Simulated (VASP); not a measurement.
Computed with PBE GGA, VASP's PBE PAW potentials (set 64) (plane waves; VASP).

VASP input:

POSCAR:
```
WC
1
    1.4732680000    -2.5247090000     0.0000000000
    1.4732680000     2.5247090000     0.0000000000
    0.0000000000     0.0000000000     2.7993500000
W C
1 1
Direct
  0.0000000000   0.0000000000   0.0000000000
  0.3501850000   0.6835190000   0.5000000000
```

**KPOINTS**
```
Regular mesh
0
Gamma
  13 13 12
0 0 0
```

INCAR:
```
SYSTEM = WC
PREC = Accurate; ENCUT = 520; LREAL = .False.
LASPH = .True.
EDIFF = 1E-6; NELM = 100; ALGO = Normal
LMAXMIX = 6
ISMEAR = 1; SIGMA = 0.1
GGA = PE
ISIF = 2
LWAVE = .False.; LCHARG = .False.
```

POTCAR, in this order: W_sv C (PBE.64 set). Program: vasp_std.

Unless said otherwise, spin-orbit coupling is left out, though it shifts the bands of the heavy elements here.

Task: Estimate the energy per atom (σ→0), pressure, largest force, band gap (on the k-mesh).

Result: 
- energy per atom (σ→0) = -11.205 eV/atom
- band gap (on the k-mesh) = none (metal, semimetal or under 0.01 eV)
- pressure = 6.68 GPa
- largest force = 0.01508 Ha/bohr

### OSZICAR
```
...
DAV:   7    -0.224369442712E+02    0.59607E-01   -0.40922E-01 16190   0.574E+00    0.615E+00
DAV:   8    -0.224113579006E+02    0.25586E-01   -0.68613E-02 17315   0.249E+00    0.906E-01
DAV:   9    -0.224101724877E+02    0.11854E-02   -0.39491E-03 16670   0.488E-01    0.138E-01
DAV:  10    -0.224101281770E+02    0.44311E-04   -0.25298E-04 18050   0.210E-01    0.754E-02
DAV:  11    -0.224101276854E+02    0.49164E-06   -0.15578E-05 17045   0.396E-02    0.112E-02
DAV:  12    -0.224101265352E+02    0.11501E-05   -0.47294E-06 16425   0.226E-02    0.303E-03
DAV:  13    -0.224101265793E+02   -0.44097E-07   -0.94204E-08  7940   0.345E-03
   1 F= -.22410127E+02 E0= -.22410182E+02  d E =0.165916E-03
```

The compound is WC in the wc structure. The cell was not relaxed at this level, atoms are displaced from their ideal sites.
